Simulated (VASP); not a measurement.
VASP runs on Zr (atoms displaced from the space group 194 structure) share one base input (PBE GGA, plane waves, VASP's PBE PAW potentials (set 64)) and change the settings named in each case.

INCAR:
```
# general
SYSTEM   =  Zr
PREC     =  Accurate
ENCUT    =  300
LREAL    =  F
LASPH    =  T

# electronic loop
EDIFF    =  1E-6
NELM     =  100
ALGO     =  Normal
LMAXMIX  =  4

# smearing
ISMEAR   =  -1
SIGMA    =  0.1

# functional
GGA      =  PE

# ions
ISIF     =  2

# output
LWAVE    =  F
LCHARG   =  F
```

File POSCAR:
```
Zr
1
    3.2194220000     0.0000000000     0.0000000000
   -1.6097110000     2.7881020000     0.0000000000
    0.0000000000     0.0000000000    10.3585130000
Zr
4
Direct
 -0.0014270000   0.0047680000  -0.0010620000
  0.0035710000   0.0049800000   0.4997130000
  0.3425930000   0.6638300000   0.2518000000
  0.6552630000   0.3264230000   0.7495490000
```

File KPOINTS:
```
Automatic mesh
0
G
  8 8 2
```

POTCAR, in this order: Zr_sv (PBE.64 set). Program: vasp_std.

| change | E(σ→0) (eV/atom) | pressure (GPa) | largest force (eV/Å) | −TS (eV) |
|---|---|---|---|---|
| base run | -8.4649 | 0.23 | 0.121 | -0.1946 |
| EDIFF = 1E-09, ENCUT = 420, KPOINTS 11×11×3 Γ-centred mesh | -8.4743 | ? | ? | ? |
| EDIFF = 1E-04, ENCUT = 240, GGA removed, ISMEAR = 1, SIGMA = 0.272, KPOINTS 2×2×2 Γ-centred mesh, POTCAR Zr_sv (LDA.64 set) | -9.7932 | -15.94 | 0.137 | 0.0045 |
| EDIFF = 1E-03, ENCUT = 210, KPOINTS 4×4×4 Γ-centred mesh | -8.4427 | -7.92 | 0.141 | -0.1848 |
| EDIFF = 1E-04, ENCUT = 210, GGA removed, KPOINTS 8×8×8 Γ-centred mesh shifted by (0.5, 0.5, 0.5), POTCAR Zr_sv (LDA.64 set) | -9.1954 | -14.28 | 0.097 | -0.2051 |
| EDIFF = 1E-04, ENCUT = 180, GGA removed, SIGMA = 0.136, KPOINTS 3×3×3 Γ-centred mesh, POTCAR Zr_sv (LDA.64 set) | -9.1259 | -46.73 | 0.160 | -0.3338 |

### Question
Complete the blanks.

### Answer

- EDIFF = 1E-09, ENCUT = 420, KPOINTS 11×11×3 Γ-centred mesh, pressure (GPa): 0.71
- EDIFF = 1E-09, ENCUT = 420, KPOINTS 11×11×3 Γ-centred mesh, largest force (eV/Å): 0.112
- EDIFF = 1E-09, ENCUT = 420, KPOINTS 11×11×3 Γ-centred mesh, −TS (eV): -0.2015

Energies of different potentials or functionals have different zeros.  At 300 eV the pressure can carry a Pulay error, and at 180 to 240 eV a much larger one, so the strongly negative pressures are largely artefacts. The 2×2×2 and 3×3×3 meshes are also too coarse for this metal, which shifts energies and pressures.

Left out are runs that ran out of time, are held back, or changed the cell or the kind of run, fixed moments of cells without a moment, rows past the twelfth, gaps on odd meshes, pressures of charged cells and columns that move by less than the noise.

The structure was generated: Zr was put into a double-hcp stacking of four atoms, not the two-atom hcp cell of its known phase, which has the same space group. The cell was not relaxed at this level, its atoms were moved at random. VASP warned that the highest band is occupied, so more bands are needed.
